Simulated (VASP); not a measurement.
A 71-atom supercell of AlN (wurtzite) holds Ti on the Al site with a neighbouring N vacancy in charge state +0. It is relaxed twice: without spin polarisation (closed shell, moment 0; no open-shell singlet was tried), and spin-polarised with the total moment held at 2 μB. All values below come from PBE GGA, VASP's PBE PAW potentials (set 64) (plane waves; VASP). Run with PREC = Normal, LREAL = Auto, ISYM = 0, EDIFF = 1E-5, 400 eV cut-off, 1×1×1 Γ-centred mesh, Gaussian smearing of 0.050 eV, potentials Al N Ti.

The supercell is sampled at Γ alone, which is coarse: total energies, pressure and levels can be off, energies of defects by several tenths of an eV.

Problem. Which spin state lies lower, and by how much?

Solution. The state with 2 μB lies lower, by 0.29 eV.

The cell is a supercell with a defect, built from AlN (wurtzite).
